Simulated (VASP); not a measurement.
Data:

```yaml
crystal:
  lattice:
    - [0.00000, 2.94794, 2.94794]
    - [2.94794, 0.00000, 2.94794]
    - [2.94794, 2.94794, 0.00000]
  atoms:
    - { symbol: Nd, position: [0.00000, 0.00000, 0.00000] }
    - { symbol: Se, position: [0.50000, 0.50000, 0.50000] }
```

Level of theory: PBEsol GGA, VASP's PBE PAW potentials (set 64) (plane waves; VASP 6.6.1). Settings: 530 eV cut-off, 10×10×10 Γ-centred mesh, first-order Methfessel-Paxton smearing of 0.10 eV, potentials Nd_3 Se.

The 4f electrons are frozen in the core of the lanthanide potential, so the 4f levels and their magnetism are missing. Finite-difference elastic constants of metals are sensitive to mesh and smearing; shear constants can be off by tens of GPa.

### Question
Give the elastic stiffness tensor with the ions relaxed (GPa, in the frame of the cell).

### Answer

```
      xx    yy    zz   yz   xz   xy
--  ----  ----  ----  ---  ---  ---
xx   203  22.7  22.7  0.0  0.0  0.0
yy  22.7   203  22.7  0.0  0.0  0.0
zz  22.7  22.7   203  0.0  0.0  0.0
yz   0.0   0.0   0.0  9.2  0.0  0.0
xz   0.0   0.0   0.0  0.0  9.2  0.0
xy   0.0   0.0   0.0  0.0  0.0  9.2
```

### Question
What does the run give for the Hill bulk modulus, Hill shear modulus, Young's modulus, Poisson's ratio?

### Answer

The Hill bulk modulus is 82.9 GPa and the Hill shear modulus is 28.0 GPa. The Young's modulus comes out as 75.5 GPa and the Poisson's ratio is 0.348.

The structure comes from a measured NdSe entry (Fm-3m) of the Crystallography Open Database, whose conditions weren't checked. It was relaxed first, which changed the volume by +6 %. The run is not spin-polarised. NdSe is a metal: trivalent Nd leaves one electron per formula unit in the 5d conduction band.
